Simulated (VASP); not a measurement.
Calculation: PBE GGA, VASP's PBE PAW potentials (set 64) (plane waves; VASP).

VASP input:

### KPOINTS
```
Automatic mesh
0
Gamma
12 12 12
0 0 0
```

File POSCAR:
```
InN
1.0
  0.0000000000   2.5260545661   2.5260545661
  2.5260545661   0.0000000000   2.5260545661
  2.5260545661   2.5260545661   0.0000000000
In N
1 1
Cart
  0.0000000000   0.0000000000   0.0000000000
  1.2630272831   1.2630272831   1.2630272831
```

INCAR:
```
SYSTEM = InN
PREC = Accurate; ENCUT = 600; LREAL = .FALSE.
LASPH = .TRUE.
EDIFF = 1E-7; NELM = 100; ALGO = Normal
LMAXMIX = 4
ISMEAR = 1; SIGMA = 0.1
GGA = PE
IBRION = 2; NSW = 40; ISIF = 3
EDIFFG = -0.01; PSTRESS = 10
LWAVE = .FALSE.; LCHARG = .FALSE.
```

POTCAR, in this order: In_d N (PBE.64 set). Program: vasp_std.

Unless said otherwise, spin-orbit coupling is left out, though it shifts the bands of the heavy elements here.

Q: Estimate the energy per atom (σ→0), volume per atom, band gap (on the k-mesh).

A: 
```json
{
  "energy per atom (σ→0)": "-5.343 eV/atom",
  "band gap (on the k-mesh)": "none (metal, semimetal or under 0.01 eV)",
  "volume_per_atom": "15.98 Å³/atom"
}
```

File OSZICAR:
```
...
DAV:   6    -0.106865493899E+02    0.97536E-05   -0.35278E-06  2252   0.222E-02    0.578E-02
DAV:   7    -0.106865380438E+02    0.11346E-04   -0.10067E-05  2389   0.568E-02    0.384E-02
DAV:   8    -0.106865389261E+02   -0.88231E-06   -0.25315E-06  2615   0.386E-02    0.420E-03
DAV:   9    -0.106865394121E+02   -0.48605E-06   -0.28462E-07  1716   0.105E-02    0.186E-02
DAV:  10    -0.106865389454E+02    0.46675E-06   -0.26335E-07  1271   0.135E-02    0.398E-03
DAV:  11    -0.106865388384E+02    0.10696E-06   -0.36845E-08   971   0.348E-03    0.975E-04
DAV:  12    -0.106865388486E+02   -0.10132E-07   -0.78630E-09   951   0.175E-03
   3 F= -.10487093E+02 E0= -.10487128E+02  d E =-.962479E-03
```

The compound is InN in the zinc blende structure, a metastable form; wurtzite is the usual one. This run relaxes it under an external pressure of 1 GPa. The F and E0 on OSZICAR's last line include the pressure-volume term; the energy per atom asked for leaves it out. Symmetry was kept, so distortions that lower it aren't found.
